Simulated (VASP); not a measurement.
Ga₂AsN (ordered alloy on zincblende lattice): a LDA single-point calculation in VASP

INCAR

```
SIGMA = 0.02
LASPH = .TRUE.
LCHARG = .TRUE.
ISMEAR = -1
ENCUT = 520
ISIF = 2
GGA = CA
PREC = Accurate
EDIFF = 1E-7
IBRION = -1
LELF = .TRUE.
NBANDS = 26
NSW = 0
NELM = 120
LWAVE = .FALSE.
LREAL = .FALSE.
```

KPOINTS

```
KPOINTS created by Atomic Simulation Environment
0
Gamma
8 8 8
0 0 0
```

KPOINTS_OPT

```
special points
10
Reciprocal
0.0000000000 0.0000000000 0.0000000000 1
0.5000000000 0.0000000000 0.0000000000 1
0.5000000000 0.1866988332 -0.1866988332 1
0.8133011668 0.5000000000 0.1866988332 1
0.5000000000 0.5000000000 0.5000000000 1
0.3433494166 0.0000000000 -0.3433494166 1
0.6566505834 0.3433494166 0.0000000000 1
0.5000000000 0.5000000000 0.0000000000 1
0.6566505834 0.6566505834 0.1866988332 1
0.1500000000 0.0000000000 0.0000000000 1
```

POSCAR

```
N  As Ga
 1.0000000000000000
     1.7964273738856962    1.0371678278925185    5.9832816445678469
    -1.7964273738856962    1.0371678278925185    5.9832816445678469
    -0.0000000000000000   -2.0743356557850370    5.9832816445678469
 N   As  Ga
   1   1   2
Cartesian
 -0.0000000000000000  0.0000000000000000  0.0154220096318110
 -0.0000000000000000  0.0000000000000001  9.0099464447907440
  0.0000000000000000  0.0000000000000000 11.4489874789534447
 -0.0000000000000000  0.0000000000000000  1.9629502337534226
```

VASP ran with the recommended LDA PAW datasets (36 valence electrons in the cell).

Command

```
mpirun -np 1 vasp_std
```

OSZICAR

```
N       E                     dE             d eps       ncg     rms          rms(c)
DAV:   1     0.249985861244E+03    0.24999E+03   -0.17236E+04  3476   0.222E+03
DAV:   2     0.908077956843E+01   -0.24091E+03   -0.23070E+03  3620   0.460E+02
DAV:   3    -0.230059143948E+02   -0.32087E+02   -0.31428E+02  4144   0.131E+02
DAV:   4    -0.241815932074E+02   -0.11757E+01   -0.11682E+01  3986   0.258E+01
DAV:   5    -0.242057063438E+02   -0.24113E-01   -0.24061E-01  4188   0.342E+00    0.801E+00
DAV:   6    -0.223232840503E+02    0.18824E+01   -0.63241E+00  5634   0.330E+01    0.403E+00
DAV:   7    -0.221211395927E+02    0.20214E+00   -0.10836E+00  4300   0.817E+00    0.226E+00
DAV:   8    -0.220915139885E+02    0.29626E-01   -0.39886E-01  4230   0.411E+00    0.705E-01
DAV:   9    -0.220816007777E+02    0.99132E-02   -0.44777E-02  4324   0.275E+00    0.421E-01
DAV:  10    -0.220813177370E+02    0.28304E-03   -0.85502E-03  4244   0.116E+00    0.164E-01
DAV:  11    -0.220809099202E+02    0.40782E-03   -0.18817E-03  4784   0.667E-01    0.802E-02
DAV:  12    -0.220809327069E+02   -0.22787E-04   -0.36830E-04  3602   0.140E-01    0.394E-02
DAV:  13    -0.220809368739E+02   -0.41670E-05   -0.23287E-05  4882   0.923E-02    0.963E-03
DAV:  14    -0.220809347210E+02    0.21528E-05   -0.65717E-06  4490   0.504E-02    0.232E-03
DAV:  15    -0.220809347518E+02   -0.30729E-07   -0.20212E-06  5040   0.170E-02    0.127E-03
DAV:  16    -0.220809347510E+02    0.74215E-09   -0.30856E-07  3308   0.649E-03
   1 F= -.22080935E+02 E0= -.22080149E+02  d E =-.157249E-02
       N       E                     dE             ncg
DAV:   1     0.369698033492E+04   -0.90228E+04      532
DAV:   2     0.130821806309E+04   -0.23888E+04      568
DAV:   3     0.101344132484E+04   -0.29478E+03      688
DAV:   4     0.100438443402E+04   -0.90569E+01      592
DAV:   5     0.100420155380E+04   -0.18288E+00      636
DAV:   6     0.100419152791E+04   -0.10026E-01      760
DAV:   7     0.100419144228E+04   -0.85627E-04      648
DAV:   8     0.100419144112E+04   -0.11581E-05      726
DAV:   9     0.100419144111E+04   -0.12135E-07      484
```

From OUTCAR

```
k-points           NKPTS =     65   k-points in BZ     NKDIM =     65   number of bands    NBANDS=     26

   NELECT =      36.0000    total number of electrons

   dimension x,y,z NGX =    48 NGY =   48 NGZ =   48
   dimension x,y,z NGXF=    96 NGYF=   96 NGZF=   96

  energy-cutoff  :      520.00
  volume of cell :       66.89
      direct lattice vectors                 reciprocal lattice vectors
     1.796427374  1.037167828  5.983281645     0.278330205  0.160694019  0.055710788
    -1.796427374  1.037167828  5.983281645    -0.278330205  0.160694019  0.055710788
     0.000000000 -2.074335656  5.983281645     0.000000000 -0.321388038  0.055710788

 k-points in reciprocal lattice and weights: KPOINTS created by Atomic Simulation Env
   0.00000000  0.00000000  0.00000000       0.002
   0.12500000  0.00000000  0.00000000       0.012
   0.25000000  0.00000000  0.00000000       0.012
   0.37500000  0.00000000  0.00000000       0.012
   0.50000000  0.00000000  0.00000000       0.006
   0.12500000  0.12500000  0.00000000       0.012
   0.25000000  0.12500000  0.00000000       0.023
   0.37500000  0.12500000  0.00000000       0.023
   ...

 E-fermi :   5.2641

 k-point     1 :       0.0000    0.0000    0.0000
  band No.  band energies     occupation
      1     -11.0112      2.00000
      2     -10.3627      2.00000
      3     -10.3627      2.00000
      4     -10.3098      2.00000
      5     -10.2934      2.00000
      6     -10.2934      2.00000
      7      -9.9432      2.00000
      8      -9.9432      2.00000
      9      -9.8085      2.00000
     10      -9.8085      2.00000
     11      -9.5931      2.00000
     12      -7.3006      2.00000
     13      -2.6122      2.00000
     14       2.3815      2.00000
     15       2.3815      2.00000
     16       3.4719      2.00000
     17       3.7995      2.00000
     18       5.6653      0.00000
     19       5.6653      0.00000
     20       8.6177      0.00000
     21      10.3366      0.00000
     22      10.3366      0.00000
     23      10.3376      0.00000
     24      11.0616      0.00000
     25      11.0616      0.00000
     26      12.4303      0.00000

 k-point     2 :       0.1250    0.0000    0.0000
  band No.  band energies     occupation
      1     -10.9993      2.00000
      2     -10.4010      2.00000
      3     -10.3552      2.00000
      4     -10.2979      2.00000
      5     -10.2898      2.00000
      6     -10.2299      2.00000
      7      -9.9713      2.00000
      8      -9.9341      2.00000
      9      -9.8196      2.00000
     10      -9.8096      2.00000
     11      -9.4660      2.00000
     12      -7.1453      2.00000
     13      -2.4393      2.00000
     14       1.2825      2.00000
     15       2.2187      2.00000
     16       3.4840      2.00000
     17       3.8350      2.00000
     18       4.9204      2.00000
     19       5.2132      1.85495
     20       9.2209      0.00000
     21       9.8971      0.00000
     22      10.2211      0.00000
     23      10.7896      0.00000
     24      11.1681      0.00000
     25      11.6081      0.00000
     26      12.8182      0.00000

 k-point     3 :       0.2500    0.0000    0.0000
  band No.  band energies     occupation
      1     -10.9848      2.00000
      2     -10.4156      2.00000
      3     -10.3423      2.00000
      4     -10.3085      2.00000
      5     -10.2756      2.00000
      6     -10.1289      2.00000
      7     -10.0222      2.00000
      8      -9.9131      2.00000
      9      -9.8392      2.00000
     10      -9.8111      2.00000
     11      -9.1103      2.00000
     12      -6.7125      2.00000
     13      -2.0463      2.00000
     14      -0.0070      2.00000
     15       1.6473      2.00000
     16       1.8618      2.00000
     17       2.9542      2.00000
     18       4.4045      2.00000
     19       6.0416      0.00000
     20       8.5236      0.00000
     21       8.9937      0.00000
     22      10.3551      0.00000
     23      11.3860      0.00000
     24      12.4263      0.00000
     25      12.7899      0.00000
     26      13.0043      0.00000

 k-point     4 :       0.3750    0.0000    0.0000
  band No.  band energies     occupation
      1     -10.9850      2.00000
      2     -10.4097      2.00000
      3     -10.3361      2.00000
      4     -10.3182      2.00000
      5     -10.2542      2.00000
      6     -10.0877      2.00000
      7     -10.0385      2.00000
      8      -9.8948      2.00000
      9      -9.8555      2.00000
     10      -9.8096      2.00000
     11      -8.6469      2.00000
     12      -6.1549      2.00000
     13      -2.0134      2.00000
     14      -0.6894      2.00000
     15       0.2159      2.00000
     16       1.5445      2.00000
     17       2.0398      2.00000
     18       3.7920      2.00000
     19       6.6937      0.00000
     20       8.1893      0.00000
     21       8.6108      0.00000
     22       9.7635      0.00000
     23      11.7196      0.00000
     24      12.3725      0.00000
     25      12.7976      0.00000
     26      13.9255      0.00000

 k-point     5 :       0.5000    0.0000    0.0000
  band No.  band energies     occupation
      1     -10.9879      2.00000
      2     -10.4054      2.00000
      3     -10.3349      2.00000
      4     -10.3219      2.00000
      5     -10.2438      2.00000
      6     -10.0969      2.00000
      7     -10.0228      2.00000
      8      -9.8885      2.00000
      9      -9.8617      2.00000
     10      -9.8076      2.00000
     11      -8.4084      2.00000
     12      -5.8662      2.00000
     13      -2.0818      2.00000
     14      -1.4566      2.00000
     15       0.7500      2.00000
     16       1.1196      2.00000
     17       1.4224      2.00000
     18       3.5719      2.00000
     19       6.7982      0.00000
     20       8.3264      0.00000
     21       8.3476      0.00000
     22       9.5124      0.00000
     23      11.8108      0.00000
     24      12.3669      0.00000
     25      12.6735      0.00000
     26      13.6069      0.00000

 k-point     6 :       0.1250    0.1250    0.0000
  band No.  band energies     occupation
      1     -10.9990      2.00000
      2     -10.4003      2.00000
      3     -10.3555      2.00000
      4     -10.2975      2.00000
      5     -10.2898      2.00000
      6     -10.2297      2.00000
      7      -9.9712      2.00000
      8      -9.9339      2.00000
      9      -9.8195      2.00000
     10      -9.8094      2.00000
     11      -9.4578      2.00000
     12      -7.1774      2.00000
     13      -2.3771      2.00000
     14       1.2758      2.00000
     15       2.1957      2.00000
     16       3.2570      2.00000
     17       4.0886      2.00000
     18       4.8441      2.00000
     19       5.2798      0.62822
     20       9.0165      0.00000
     21       9.9840      0.00000
     22      10.4925      0.00000
     23      10.6710      0.00000
     24      10.9887      0.00000
     25      11.6804      0.00000
     26      12.8678      0.00000

 k-point     7 :       0.2500    0.1250    0.0000
  band No.  band energies     occupation
      1     -10.9868      2.00000
      2     -10.4142      2.00000
      3     -10.3469      2.00000
      4     -10.3030      2.00000
      5     -10.2829      2.00000
      6     -10.1532      2.00000
      7     -10.0043      2.00000
      8      -9.9217      2.00000
      9      -9.8324      2.00000
     10      -9.8118      2.00000
     11      -9.2102      2.00000
     12      -6.8991      2.00000
     13      -2.0569      2.00000
     14       0.3436      2.00000
     15       1.7324      2.00000
     16       2.3264      2.00000
     17       3.2504      2.00000
     18       4.3150      2.00000
     19       5.8341      0.00000
     20       9.0980      0.00000
     21       9.5478      0.00000
     22      10.3771      0.00000
     23      10.8293      0.00000
     24      11.4178      0.00000
     25      12.3985      0.00000
     26      13.3993      0.00000

 k-point     8 :       0.3750    0.1250    0.0000
  band No.  band energies     occupation
      1     -10.9822      2.00000
      2     -10.4130      2.00000
      3     -10.3419      2.00000
      4     -10.3110      2.00000
      5     -10.2667      2.00000
      6     -10.0897      2.00000
      7     -10.0310      2.00000
      8      -9.9064      2.00000
      9      -9.8468      2.00000
     10      -9.8139      2.00000
     11      -8.7903      2.00000
     12      -6.3724      2.00000
     13      -1.8881      2.00000
     14      -0.3291      2.00000
     15       0.5792      2.00000
     16       1.4223      2.00000
     17       2.3480      2.00000
     18       3.4321      2.00000
     19       6.9221      0.00000
     20       8.4498      0.00000
     21       9.4086      0.00000
     22      10.1302      0.00000
     23      10.8771      0.00000
     24      11.7152      0.00000
     25      13.0622      0.00000
     26      13.5916      0.00000

 ...

  Total       -1.2253149     -1.2253149     -0.9462638      0.0000000      0.0000000      0.0000000
  in kB      -29.3500529    -29.3500529    -22.6659228      0.0000000      0.0000000      0.0000000
  external PRESSURE =     -27.1220095 kB  Pullay stress =       0.0000000 kB

 POSITION                                       TOTAL-FORCE (eV/Angst)
 -----------------------------------------------------------------------------------
      0.00000      0.00000      0.01542         0.000000      0.000000      0.035603
      0.00000      0.00000      9.00995         0.000000     -0.000000      0.056941
      0.00000      0.00000     11.44899         0.000000      0.000000      0.150857
      0.00000      0.00000      1.96295         0.000000     -0.000000     -0.243401
 -----------------------------------------------------------------------------------
    total drift:                                0.000000     -0.000000     -0.000470

  FREE ENERGIE OF THE ION-ELECTRON SYSTEM (eV)
  ---------------------------------------------------
  free  energy   TOTEN  =       -22.0809347510 eV

  energy  without entropy=      -22.0793622594  energy(sigma->0) =      -22.08014851
```

- gap between bands v and c: -0.54 eV (bands overlap: a metal)
- least direct gap: 0.00 eV
- pressure: -2.7 GPa
- largest force: 0.24 eV/Å

Band v is the last that the valence electrons fill when counted band by band, and c is the next.

The run took about 5 min on one core of a shared host (Intel Xeon Platinum 8488C) and held 0.37 GiB at most.
